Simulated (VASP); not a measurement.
# GaS monolayer and its bilayer, part 7 of 9

Aim: relax GaS monolayer, place its levels against the vacuum, then find how two sheets stack and bind.

VASP 6.6.1, plane waves and PAW; the level of theory is named at each step.

So far. Step 10 (A rigid stacking): Energy at zero smearing: -83.00611 eV.

## (11) A rigid stacking

Level of this step: r2SCAN with rVV10; plane waves and PAW (Ga, S) (VASP).

INCAR

```
SYSTEM = GaS
PREC = Normal
ENCUT = 350
EDIFF = 1E-05
NELM = 120
ISMEAR = 0
SIGMA = 0.03
LREAL = .FALSE.
ALGO = Normal
METAGGA = R2SCAN
LUSE_VDW = .TRUE.
IVDW_NL = 2
BPARAM = 11.95
CPARAM = 0.0093
LASPH = .TRUE.
NBANDS = 26
LORBIT = 11
LWAVE = .FALSE.
LCHARG = .FALSE.
KPAR = 4
IDIPOL = 3
LDIPOL = .TRUE.
DIPOL = 0.5 0.5 0.5
```

POSCAR

```
GaS
1.0
    3.5826026901      0.0000000000      0.0000000000
   -1.7913013451      3.1026249413      0.0000000000
    0.0000000000      0.0000000000     29.3060749880
Ga S
4 4
Direct
    0.3333333300      0.6666666700      0.3270138000
    0.3333333300      0.6666666700      0.4101384000
    0.0000000000      1.0000000000      0.5898616000
    0.0000000000      1.0000000000      0.6729862000
    0.6666666700      0.3333333300      0.2900422500
    0.6666666700      0.3333333300      0.4471099400
    0.6666666700      0.3333333300      0.5528900600
    0.6666666700      0.3333333300      0.7099577500
```

KPOINTS

```
Automatic mesh
0
Gamma
12 12 1
0 0 0
```

The projector-augmented-wave data sets are Ga and S (PBE family, release 64).

Started as:

```console
mpirun -np 4 vasp_std
```

What it wrote:

```text
[... set-up lines as in an earlier step ...]
 entering main loop
       N       E                     dE             d eps       ncg     rms          rms(c)
Total rVV10 correction in eV:      0.9106518    47.1555795
Total rVV10 correction in eV:      0.9106518    47.1555795
Total rVV10 correction in eV:      0.9106518    47.1555795
Total rVV10 correction in eV:      0.9106518    47.1555795
DAV:   1     0.150042547519E+03    0.15004E+03   -0.10717E+04   988   0.791E+02
DAV:   2    -0.638090473533E+02   -0.21385E+03   -0.20749E+03  1392   0.176E+02
DAV:   3    -0.881815888756E+02   -0.24373E+02   -0.24193E+02  1246   0.657E+01
DAV:   4    -0.889257162008E+02   -0.74413E+00   -0.74267E+00  1338   0.133E+01
DAV:   5    -0.889484996096E+02   -0.22783E-01   -0.22774E-01  1336   0.236E+00    0.140E+01
Total rVV10 correction in eV:      0.9392954    47.1559238
Total rVV10 correction in eV:      0.9392954    47.1559238
Total rVV10 correction in eV:      0.9392954    47.1559238
Total rVV10 correction in eV:      0.9392954    47.1559238
[...]
Total rVV10 correction in eV:      0.9912320    47.1555681
DAV:  17    -0.827956420516E+02   -0.54928E-04   -0.11052E-05   980   0.121E-02    0.529E-03
Total rVV10 correction in eV:      0.9912140    47.1555724
Total rVV10 correction in eV:      0.9912140    47.1555724
Total rVV10 correction in eV:      0.9912140    47.1555724
Total rVV10 correction in eV:      0.9912140    47.1555724
DAV:  18    -0.827956641800E+02   -0.22128E-04   -0.66432E-06   892   0.921E-03    0.163E-03
Total rVV10 correction in eV:      0.9912188    47.1555729
Total rVV10 correction in eV:      0.9912188    47.1555729
Total rVV10 correction in eV:      0.9912188    47.1555729
Total rVV10 correction in eV:      0.9912188    47.1555729
DAV:  19    -0.827956677866E+02   -0.36066E-05   -0.38338E-07   738   0.355E-03
Total rVV10 correction in eV:      0.9911948    47.1555858
Total rVV10 correction in eV:      0.9911948    47.1555858
Total rVV10 correction in eV:      0.9911948    47.1555858
Total rVV10 correction in eV:      0.9911948    47.1555858
Total rVV10 correction in eV:      0.9911943    47.1555937
Total rVV10 correction in eV:      0.9911943    47.1555937
Total rVV10 correction in eV:      0.9911943    47.1555937
Total rVV10 correction in eV:      0.9911943    47.1555937
   1 F= -.82795668E+02 E0= -.82795668E+02  d E =-.281109E-20
```

It took 66 s on 4 MPI ranks of Intel Xeon 6975P-C (Granite Rapids), shared host; peak memory 1.5 GiB; 3.7 min of CPU time.

Parts of OUTCAR (step 11):

```text
  Total        0.0047513      0.0047513      2.1418665     -0.0000000      0.0000000      0.0000000
  in kB        0.0233688      0.0233688     10.5345841     -0.0000000      0.0000000      0.0000000
  external PRESSURE =       3.5271073 kB  Pullay stress =       0.0000000 kB

 POSITION                                       TOTAL-FORCE (eV/Angst)
 -----------------------------------------------------------------------------------
     -0.00000      2.06842      9.58349        -0.000000      0.000000     -0.009742
     -0.00000      2.06842     12.01955        -0.000000      0.000000     -0.114413
      0.00000      0.00000     17.28653         0.000000      0.000000      0.114413
      0.00000      0.00000     19.72258        -0.000000     -0.000000      0.009742
      1.79130      1.03421      8.50000        -0.000000     -0.000000      0.007331
      1.79130      1.03421     13.10304         0.000000     -0.000000     -0.507818
      1.79130      1.03421     16.20304        -0.000000      0.000000      0.507818
      1.79130      1.03421     20.80608         0.000000     -0.000000     -0.007331
 -----------------------------------------------------------------------------------
    total drift:                               -0.000014      0.000026     -0.000449

  FREE ENERGIE OF THE ION-ELECTRON SYSTEM (eV)
  ---------------------------------------------------
  free  energy   TOTEN  =       -82.7956677866 eV

  energy  without entropy=      -82.7956677866  energy(sigma->0) =      -82.79566779

[... 2 parts as in an earlier step ...]

[... 1 further part left out ...]
[key lines of the parts left out:]
E-fermi :  -1.4196
```

Energy at zero smearing: -82.79567 eV.

## (12) A rigid stacking

INCAR is that of step 11.

POSCAR

```
GaS
1.0
    3.5826026901      0.0000000000      0.0000000000
   -1.7913013451      3.1026249413      0.0000000000
    0.0000000000      0.0000000000     29.3060749880
Ga S
4 4
Direct
    0.3333333300      0.6666666700      0.3270138000
    0.3333333300      0.6666666700      0.4101384000
    0.3333333300      0.6666666700      0.5898616000
    0.3333333300      0.6666666700      0.6729862000
    0.6666666700      0.3333333300      0.2900422500
    0.6666666700      0.3333333300      0.4471099400
    1.0000000000      0.0000000000      0.5528900600
    1.0000000000      0.0000000000      0.7099577500
```

KPOINTS is that of step 11.

Started as:

```console
mpirun -np 4 vasp_std
```

What it wrote:

```text
[... set-up lines as in an earlier step ...]
 entering main loop
       N       E                     dE             d eps       ncg     rms          rms(c)
Total rVV10 correction in eV:      0.9096339    47.1555780
Total rVV10 correction in eV:      0.9096339    47.1555780
Total rVV10 correction in eV:      0.9096339    47.1555780
Total rVV10 correction in eV:      0.9096339    47.1555780
DAV:   1     0.149827775371E+03    0.14983E+03   -0.10717E+04   988   0.791E+02
DAV:   2    -0.632970418590E+02   -0.21312E+03   -0.20622E+03  1352   0.177E+02
DAV:   3    -0.882843061320E+02   -0.24987E+02   -0.24787E+02  1258   0.667E+01
DAV:   4    -0.890508280274E+02   -0.76652E+00   -0.76445E+00  1342   0.136E+01
DAV:   5    -0.890777405697E+02   -0.26913E-01   -0.26898E-01  1342   0.253E+00    0.137E+01
Total rVV10 correction in eV:      0.9377014    47.1559498
Total rVV10 correction in eV:      0.9377014    47.1559498
Total rVV10 correction in eV:      0.9377014    47.1559498
Total rVV10 correction in eV:      0.9377014    47.1559498
[...]
Total rVV10 correction in eV:      0.9873456    47.1555689
DAV:  17    -0.830035011079E+02   -0.31219E-04   -0.32117E-06   950   0.833E-03    0.880E-03
Total rVV10 correction in eV:      0.9873393    47.1555688
Total rVV10 correction in eV:      0.9873393    47.1555688
Total rVV10 correction in eV:      0.9873393    47.1555688
Total rVV10 correction in eV:      0.9873393    47.1555688
DAV:  18    -0.830035289537E+02   -0.27846E-04   -0.58320E-06   888   0.931E-03    0.539E-03
Total rVV10 correction in eV:      0.9873187    47.1555737
Total rVV10 correction in eV:      0.9873187    47.1555737
Total rVV10 correction in eV:      0.9873187    47.1555737
Total rVV10 correction in eV:      0.9873187    47.1555737
DAV:  19    -0.830035385523E+02   -0.95986E-05   -0.13773E-06   894   0.593E-03
Total rVV10 correction in eV:      0.9872929    47.1555960
Total rVV10 correction in eV:      0.9872929    47.1555960
Total rVV10 correction in eV:      0.9872929    47.1555960
Total rVV10 correction in eV:      0.9872929    47.1555960
Total rVV10 correction in eV:      0.9873054    47.1555841
Total rVV10 correction in eV:      0.9873054    47.1555841
Total rVV10 correction in eV:      0.9873054    47.1555841
Total rVV10 correction in eV:      0.9873054    47.1555841
   1 F= -.83003539E+02 E0= -.83003539E+02  d E =-.182107E-14
```

Run time: 66 s. Hardware: 4 MPI ranks; peak memory 1.5 GiB.

From OUTCAR (step 12):

```text
  Total        0.1427562      0.1427562      0.0194018     -0.0000000      0.0000000      0.0000000
  in kB        0.7021337      0.7021337      0.0954262     -0.0000000      0.0000000      0.0000000
  external PRESSURE =       0.4998979 kB  Pullay stress =       0.0000000 kB

 POSITION                                       TOTAL-FORCE (eV/Angst)
 -----------------------------------------------------------------------------------
     -0.00000      2.06842      9.58349         0.000000      0.000000     -0.006439
     -0.00000      2.06842     12.01955        -0.000000      0.000000      0.013155
     -0.00000      2.06842     17.28653         0.000000     -0.000000     -0.013155
     -0.00000      2.06842     19.72258        -0.000000     -0.000000      0.006439
      1.79130      1.03421      8.50000         0.000000      0.000000      0.006013
      1.79130      1.03421     13.10304        -0.000000      0.000000     -0.044343
      0.00000      0.00000     16.20304         0.000000     -0.000000      0.044343
      0.00000      0.00000     20.80608        -0.000000      0.000000     -0.006013
 -----------------------------------------------------------------------------------
    total drift:                               -0.000030     -0.000004      0.000090

  FREE ENERGIE OF THE ION-ELECTRON SYSTEM (eV)
  ---------------------------------------------------
  free  energy   TOTEN  =       -83.0035385523 eV

  energy  without entropy=      -83.0035385523  energy(sigma->0) =      -83.00353855

[... 2 parts as in an earlier step ...]

[... 1 further part left out ...]
[key lines of the parts left out:]
E-fermi :  -1.6347
```

Energy at zero smearing: -83.00354 eV.

(Part 7 of 9 ends here.)

[Lines on the potential files, build, host, timing and source positions are cut from VASP's logs without a mark.]

[Logs are printed without paths, hosts, clocks, repeated set-up lines and the standing remarks that a program may print on its own settings, such as how far it seeks lower states.]

[Hosts, paths, dates, database ids (printed as entryN), source tags and the programs' standing remarks are cut or masked in the printed files.]

[Runs that stopped without an error message from VASP are left out.]

[In band tables of VASP the shares of atoms and orbitals are scaled to a sum of 1 inside the atoms' spheres.]
